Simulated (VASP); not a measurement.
# TeAs (P4/mmm) in VASP: notebook

TeAs is run at these levels: PBE; tasks: single point.

Program: VASP 6.6.1. These are calculated values, not measurements. Logs are shortened: lines on timing, memory, paths and dates and some standing lists are left out, and cuts for length are marked.

**1. The cell of the first run**

The structure is tetragonal, space group P4/mmm (No. 123). Conventional cell: a = 3.590 Å, b = 3.590 Å, c = 3.623 Å, α = 90.00°, β = 90.00°, γ = 90.00°. Within 4.1 Å of Te (site symmetry 4/mmm) lie 8 As at 3.12 Å and 6 Te at 3.59 to 3.62 Å. As (site symmetry 4/mmm) has 8 Te at 3.12 Å and 6 As at 3.59 to 3.62 Å within 4.1 Å.

**2. Single point, PBE**

Contents of INCAR:

```
ALGO     = Normal         # electronic algorithm
EDIFF    = 1E-6           # SCF threshold, eV
ENCUT    = 500            # plane-wave cutoff, eV
GGA      = PE             # functional
GGA_COMPAT= F            
ISIF     = 2              # what is computed and relaxed
ISMEAR   = -1             # smearing method
LASPH    = T              # aspherical terms in the spheres
LCHARG   = F              # write CHGCAR
LREAL    = F              # projectors in reciprocal space
LWAVE    = F              # write WAVECAR
NBANDS   = 12             # bands
NELM     = 120            # most SCF steps
PREC     = Accurate       # precision mode
SIGMA    = 0.05           # smearing width, eV
```

Contents of KPOINTS:

```
k-points
0
Gamma
  7 7 7
```

Contents of POSCAR:

```
TeAs
1.0
    3.5903606435      0.0000000000      0.0000000000
    0.0000000000      3.5903606435      0.0000000000
    0.0000000000      0.0000000000      3.6229709414
Te As
1 1
Direct
    0.0000000000      0.0000000000      0.0000000000
    0.5000000000      0.5000000000      0.5000000000
```

Potentials or basis: VASP PAW PBE potentials, release 64 (Te, As).

On the command line:

```sh
> cat potpaw_PBE.64/Te/POTCAR potpaw_PBE.64/As/POTCAR > POTCAR
> mpirun -np 1 vasp_std > vasp.out
```

OUTCAR:

```text
EDIFF = 1E-6
   ENCUT = 500
   GGA = PE
   ISIF = 2
   ISMEAR = -1
   LASPH = T
   LREAL = F
   NELM = 120
   PREC = Accurate

 ion  position               nearest neighbor table
   1  0.000  0.000  0.000-   2 3.12   2 3.12   2 3.12   2 3.12   2 3.12   2 3.12   2 3.12   2 3.12

   2  0.500  0.500  0.500-   1 3.12   1 3.12   1 3.12   1 3.12   1 3.12   1 3.12   1 3.12   1 3.12

  LATTYP: Found a simple tetragonal cell.
 ALAT       =     3.5903606435
 C/A-ratio  =     1.0090827360

  Lattice vectors:

 A1 = (   3.5903606435,   0.0000000000,   0.0000000000)
 A2 = (   0.0000000000,   3.5903606435,   0.0000000000)
 A3 = (   0.0000000000,   0.0000000000,   3.6229709414)

Analysis of symmetry for initial positions (statically):
=====================================================================
 Subroutine PRICEL returns:
 Original cell was already a primitive cell.

 Routine SETGRP: Setting up the symmetry group for a
 simple tetragonal supercell.

 Subroutine GETGRP returns: Found 16 space group operations
 (whereof 16 operations were pure point group operations)
 out of a pool of 16 trial point group operations.

The static configuration has the point symmetry D_4h.

Analysis of symmetry for dynamics (positions and initial velocities):
=====================================================================
 Subroutine PRICEL returns:
 Original cell was already a primitive cell.

 Routine SETGRP: Setting up the symmetry group for a
 simple tetragonal supercell.

 Subroutine GETGRP returns: Found 16 space group operations
 (whereof 16 operations were pure point group operations)
 out of a pool of 16 trial point group operations.

The dynamic configuration has the point symmetry D_4h.

 Subroutine INISYM returns: Found 16 space group operations
 (whereof 16 operations are pure point group operations),
 and found     1 'primitive' translations

----------------------------------------------------------------------------------------

                                     Primitive cell

  volume of cell :      46.7026

  direct lattice vectors                    reciprocal lattice vectors
     3.590360643  0.000000000  0.000000000     0.278523552  0.000000000  0.000000000
     0.000000000  3.590360643  0.000000000     0.000000000  0.278523552  0.000000000
     0.000000000  0.000000000  3.622970941     0.000000000  0.000000000  0.276016567

  length of vectors
     3.590360643  3.590360643  3.622970941     0.278523552  0.278523552  0.276016567

[... 83 lines left out ...]
   NSW    =      0    number of steps for IOM
   IBRION =     -1    ionic relax: 0-MD 1-quasi-New 2-CG
   NFREE  =      0    steps in history (QN), initial steepest desc. (CG)
   ISIF   =      2    stress and relaxation
   ISYM   =      2    0-nonsym 1-usesym 2-fastsym
   POTIM  = 0.5000    time-step for ionic-motion
   TEBEG  =    0.0;   TEEND  =   0.0 temperature during run
   PSTRESS=    0.0 pullay stress
   NELECT =      11.0000    total number of electrons
   NUPDOWN=      -1.0000    fix difference up-down
   EMIN   =  10.00;   EMAX   =-10.00  energy-range for DOS
   EFERMI =   0.00;   METHOD = LEGACY
   ISMEAR =    -1;   SIGMA  =   0.05  broadening in eV -4-tet -1-fermi 0-gaus
   EFERMI_NEDOS =   21; number of points for ismear=-14 and -15
   IALGO  =     38    algorithm
   IMIX   =      4    mixing-type and parameters
     AMIX     =   0.40;   BMIX     =  1.00
     AMIX_MAG =   1.60;   BMIX_MAG =  1.00
  volume/ion in A,a.u.               =      23.35       157.58
  Fermi-wavevector in a.u.,A,eV,Ry     =   1.011018  1.910546 13.907285  1.022157
  Thomas-Fermi vector in A             =   2.144042
   LORBIT       =      0    0 simple, 1 ext, 2 COOP (PROOUT), +10 PAW based schemes
   GGA     = PE    functional components
   LHFCALC =     F    Hartree Fock is set to
   AEXX    =    0.0000 exact exchange contribution
   IVDW    =     0    specifies the selected vdW correction
   LEPSILON=     F    determine dielectric tensor
   LRPA    =     F    only Hartree local field effects (RPA)
 non-spin polarized calculation
  energy-cutoff  :      500.00
  volume of cell :       46.70
 maximum number of plane-waves:      1213
 NGX is ok and might be reduce to    28
   NGX = 13   NGY = 13   NGZ = 13

 number of electron      10.9999999 magnetization

 Free energy of the ion-electron system (eV)
  ---------------------------------------------------
  ext. energy  EPLUGINS =         0.00000000
  ---------------------------------------------------
  free energy    TOTEN  =        -6.95627592 eV

  energy without entropy =       -6.93991738  energy(sigma->0) =       -6.94809665

 E-fermi :   7.4758     XC(G=0): -10.4536

 val. band max:        7.4590972080   @ k =   0.2857   0.0000   0.1429
 cond. band min:       7.4970970485   @ k =   0.1429   0.0000   0.2857
 fundamental gap:      0.0379998405
 Fermi energy:         7.4758365419

 k-point     1 :       0.0000    0.0000    0.0000
  band No.  band energies     occupation
      1      -6.9518      2.00000
      2      -0.1965      2.00000
      3       4.7671      2.00000
      4       4.9223      2.00000
      5       4.9223      2.00000
      6      10.7011      0.00000
      7      10.7673      0.00000
      8      11.8701      0.00000
      9      11.8953      0.00000
     10      11.8953      0.00000
     11      18.7664      0.00000
     12      18.7702      0.00000
[... 331 lines left out ...]
 k-point    24 :       0.4286    0.0000    0.2857
  band No.  band energies     occupation
      1      -4.3348      2.00000
      2      -3.0500      2.00000
      3       2.2847      2.00000
      4       3.4394      2.00000
      5       7.5423      0.41848
      6       8.6190      0.00000
      7       9.0905      0.00000
      8      10.3325      0.00000
      9      14.9536      0.00000
     10      15.2224      0.00000
     11      15.8197      0.00000
     12      16.8556      0.00000

 [... further k-points ...]
[... 5 lines left out ...]
  --------------------------------------------------------------------------------------
  -------------------------------------------------------------------------------------
  Total        0.1874039      0.1874039      0.1806705      0.0000000     -0.0000000     -0.0000000
  in kB        6.4290703      6.4290703      6.1980734      0.0000000     -0.0000000     -0.0000000
  external PRESSURE =       6.3520713 kB  Pullay stress =       0.0000000 kB

 VOLUME and BASIS-vectors are now :
 -----------------------------------------------------------------------------
  energy-cutoff  :      500.00
  volume of cell :       46.70
      direct lattice vectors                 reciprocal lattice vectors
     3.590360643  0.000000000  0.000000000     0.278523552  0.000000000  0.000000000
     0.000000000  3.590360643  0.000000000     0.000000000  0.278523552  0.000000000
     0.000000000  0.000000000  3.622970941     0.000000000  0.000000000  0.276016567

 POSITION                                       TOTAL-FORCE (eV/Angst)
 -----------------------------------------------------------------------------------
      0.00000      0.00000      0.00000         0.000000      0.000000      0.000000
      1.79518      1.79518      1.81149         0.000000      0.000000      0.000000
 -----------------------------------------------------------------------------------
    total drift:                                0.000000      0.000000      0.000000

  FREE ENERGIE OF THE ION-ELECTRON SYSTEM (eV)
  ---------------------------------------------------
  free  energy   TOTEN  =        -6.9562759207 eV

  energy  without entropy=       -6.9399173835  energy(sigma->0) =       -6.94809665
```

OSZICAR:

```text
N       E                     dE             d eps       ncg     rms          rms(c)
DAV:   1     0.291676384631E+02    0.29168E+02   -0.39436E+03   968   0.675E+02
DAV:   2    -0.539593994627E+01   -0.34564E+02   -0.32816E+02  1336   0.112E+02
DAV:   3    -0.695644167125E+01   -0.15605E+01   -0.15449E+01  1184   0.229E+01
DAV:   4    -0.696791425602E+01   -0.11473E-01   -0.11470E-01  1072   0.245E+00
DAV:   5    -0.696801896113E+01   -0.10471E-03   -0.10470E-03  1176   0.244E-01    0.765E+00
DAV:   6    -0.695643242196E+01    0.11587E-01   -0.67723E-02  1036   0.863E-01    0.447E+00
DAV:   7    -0.695610717186E+01    0.32525E-03   -0.11857E-02  1104   0.636E-01    0.111E+00
DAV:   8    -0.695631892331E+01   -0.21175E-03   -0.76518E-04  1124   0.156E-01    0.218E-01
DAV:   9    -0.695627878593E+01    0.40137E-04   -0.13694E-04  1064   0.578E-02    0.401E-02
DAV:  10    -0.695627632602E+01    0.24599E-05   -0.12465E-05  1100   0.167E-02    0.752E-03
DAV:  11    -0.695627592067E+01    0.40535E-06   -0.70233E-07   636   0.534E-03
   1 F= -.69562759E+01 E0= -.69480967E+01  d E =-.163585E-01
```

stdout:

```text
POSCAR found type information on POSCAR TeAs
 POSCAR found :  2 types and       2 ions
 scaLAPACK will be used
 LDA part: xc-table for (Slater+PW92), standard interpolation
 POSCAR, INCAR and KPOINTS ok, starting setup
 FFT: planning ... GRIDC
 FFT: planning ... GRID_SOFT
 FFT: planning ... GRID
 WAVECAR not read
 entering main loop
```

Wall time 28 s (1 thread of Intel Xeon 8259CL, shared host); peak memory 0.17 GiB.

Results:

```yaml
Free_energy: -6.9563 eV
Pressure: 0.6 GPa
```

Caveat: spin-orbit coupling is left out, which moves the levels of the heavy elements.

**3. Single point, PBE**

This run uses another cell than the first one, of 23.58 Å³/atom, 1.010 times its volume.

Contents of INCAR:

```
SYSTEM = TeAs
PREC = Accurate ; ENCUT = 500
EDIFF = 1E-6 ; ISMEAR = -1
SIGMA = 0.05 ; LREAL = .FALSE.
LASPH = .TRUE. ; NELM = 120
ALGO = Normal ; ISIF = 2
LWAVE = .FALSE. ; LCHARG = .TRUE.
GGA = PE ; LELF = .TRUE.
LVHAR = .TRUE. ; NBANDS = 12
GGA_COMPAT = .FALSE.
```

Contents of KPOINTS:

```
Automatic mesh
0
G
  7 7 6
  0 0 0
```

Contents of POSCAR:

```
TeAs
1.0
    3.5951912508      0.0000000000      0.0000000000
    0.0000000000      3.5951912508      0.0000000000
    0.0000000000      0.0000000000      3.6487535809
Te As
1 1
Direct
    0.0000000000      0.0000000000      0.0000000000
    0.5000000000      0.5000000000      0.5000000000
```

Potentials or basis: VASP PAW PBE potentials, release 64 (Te, As).

On the command line:

```sh
> cat potpaw_PBE.64/Te/POTCAR potpaw_PBE.64/As/POTCAR > POTCAR
> mpirun -np 1 vasp_std > vasp.out
```

It took 28 s on 1 thread of Intel Xeon 8259CL, shared host; peak memory 0.17 GiB.

It converged, with:

- Free energy: -6.9746 eV
- Pressure: 0.0 GPa

Levels at points of the mesh, in eV from the Fermi level:
```
           k point  band 3  band 4  band 5  band 6  band 7  band 8
(0.00, 0.00, 0.00)   -2.72   -2.47   -2.47    3.26    3.37    4.34
(0.00, 0.00, 0.50)   -1.44   -0.52   -0.04   -0.04    0.28    0.28
```

Caveat: spin-orbit coupling is left out, which moves the levels of the heavy elements.

**4. Single point, PBE**

This run uses another cell than the first one, of 23.59 Å³/atom, 1.010 times its volume.

Contents of INCAR:

```
PREC = Accurate
ENCUT = 500
EDIFF = 1E-6
ISMEAR = -1
SIGMA = 0.05
LREAL = False
LASPH = True
NELM = 120
ALGO = Normal
ISIF = 2
LWAVE = False
LCHARG = False
GGA = PE
NBANDS = 12
GGA_COMPAT = False
```

Contents of KPOINTS:

```
Automatic mesh
0
Gamma
  7 7 7
```

Contents of POSCAR:

```
TeAs
1.0
    3.6024089239      0.0000000000      0.0000000000
    0.0000000000      3.6024089239      0.0000000000
    0.0000000000      0.0000000000      3.6351286531
Te As
1 1
Direct
    0.0000000000      0.0000000000      0.0000000000
    0.5000000000      0.5000000000      0.5000000000
```

On the command line:

```sh
> cat potpaw_PBE.64/Te/POTCAR potpaw_PBE.64/As/POTCAR > POTCAR
> mpirun -np 1 vasp_std > vasp.out
```

It took 23 s on 1 thread of Intel Xeon 8259CL, shared host; peak memory 0.17 GiB.

The run converged. Its results:

- Free energy: -6.9572 eV
- Pressure: 0.0 GPa

Levels at points of the mesh, in eV from the Fermi level:
| k point | band 3 | band 4 | band 5 | band 6 | band 7 | band 8 |
| --- | --- | --- | --- | --- | --- | --- |
| (0.00, 0.00, 0.00) | -2.68 | -2.52 | -2.52 | 3.26 | 3.33 | 4.33 |

Caveat: spin-orbit coupling is left out, which moves the levels of the heavy elements.

**5. Single point, PBE**

This run uses another cell than the first one, of 23.59 Å³/atom, 1.010 times its volume.

Contents of INCAR:

```
SYSTEM = TeAs
PREC = Accurate
ENCUT = 500
EDIFF = 1E-6
ISMEAR = -1
SIGMA = 0.05
LREAL = .False.
LASPH = .True.
NELM = 120
ALGO = Normal
ISIF = 2
LWAVE = .False.
LCHARG = .False.
GGA = PE
NBANDS = 12
GGA_COMPAT = .False.
```

Contents of KPOINTS:

```
Automatic mesh
0
Gamma
  7 7 7
  0 0 0
```

POSCAR is that of step 4.

On the command line:

```sh
> cat potpaw_PBE.64/Te/POTCAR potpaw_PBE.64/As/POTCAR > POTCAR
> mpirun -np 1 vasp_std > vasp.out
```

It took 26 s on 1 thread of Intel Xeon 8259CL, shared host; peak memory 0.17 GiB.

It converged, with:

- Free energy: -6.9572 eV
- Pressure: 0.0 GPa

Levels at points of the mesh, in eV from the Fermi level:
```csv
k point,band 1,band 2,band 3,band 4,band 5,band 6,band 7,band 8,band 9,band 10
"(0.00, 0.00, 0.00)",-14.34,-7.71,-2.68,-2.52,-2.52,3.26,3.33,4.33,4.35,4.35
```

Caveat: spin-orbit coupling is left out, which moves the levels of the heavy elements.

**6. Single point, PBE**

This run uses another cell than the first one, of 23.82 Å³/atom, 1.020 times its volume.

Contents of INCAR:

```
PREC     = Accurate       # precision mode
ENCUT    = 500            # plane-wave cutoff, eV
EDIFF    = 1E-6           # SCF threshold, eV
ISMEAR   = -1             # smearing method
SIGMA    = 0.05           # smearing width, eV
LREAL    = False          # projectors in reciprocal space
LASPH    = True           # aspherical terms in the spheres
NELM     = 120            # most SCF steps
ALGO     = Normal         # electronic algorithm
ISIF     = 2              # what is computed and relaxed
LWAVE    = False          # write WAVECAR
LCHARG   = False          # write CHGCAR
GGA      = PE             # functional
NBANDS   = 12             # bands
GGA_COMPAT= False
```

Contents of KPOINTS:

```
Automatic mesh
0
Gamma
  7 7 7
```

Contents of POSCAR:

```
TeAs
1.0
    3.6143771477      0.0000000000      0.0000000000
    0.0000000000      3.6143771477      0.0000000000
    0.0000000000      0.0000000000      3.6472055812
Te As
1 1
Direct
    0.0000000000      0.0000000000      0.0000000000
    0.5000000000      0.5000000000      0.5000000000
```

Potentials or basis: VASP PAW PBE potentials, release 64 (Te, As).

On the command line:

```sh
> cat potpaw_PBE.64/Te/POTCAR potpaw_PBE.64/As/POTCAR > POTCAR
> mpirun -np 1 vasp_std > vasp.out
```

It took 25 s on 1 thread of Intel Xeon 8259CL, shared host; peak memory 0.17 GiB.

Results (log left out):

- Free energy: -6.9561 eV
- Pressure: -0.7 GPa

Levels at points of the mesh, in eV from the Fermi level:
| k point | band 3 | band 4 | band 5 | band 6 | band 7 | band 8 |
| --- | --- | --- | --- | --- | --- | --- |
| (0.00, 0.00, 0.00) | -2.64 | -2.49 | -2.49 | 3.30 | 3.36 | 4.27 |

Caveat: spin-orbit coupling is left out, which moves the levels of the heavy elements.

**7. The runs side by side**

```tsv
cell	k mesh	gap on the mesh (eV)	pressure (GPa)
a = 3.590, b = 3.590, c = 3.623 Å, 2 atoms	7 × 7 × 7	none	0.6
a = 3.595, b = 3.595, c = 3.649 Å, 2 atoms	7 × 7 × 6	none	0.0
a = 3.602, b = 3.602, c = 3.635 Å, 2 atoms	7 × 7 × 7	none	0.0
a = 3.614, b = 3.614, c = 3.647 Å, 2 atoms	7 × 7 × 7	none	-0.7
```

Alike in all rows: task single point; level PBE; potentials or basis VASP PAW PBE potentials, release 64 (Te, As); no spin polarisation; cutoff (eV) 500; smearing fermi-dirac 0.05 eV.

Caveats: spin-orbit coupling is left out, which moves the levels of the heavy elements.

Absolute energies hang on the potentials; compare differences alone.
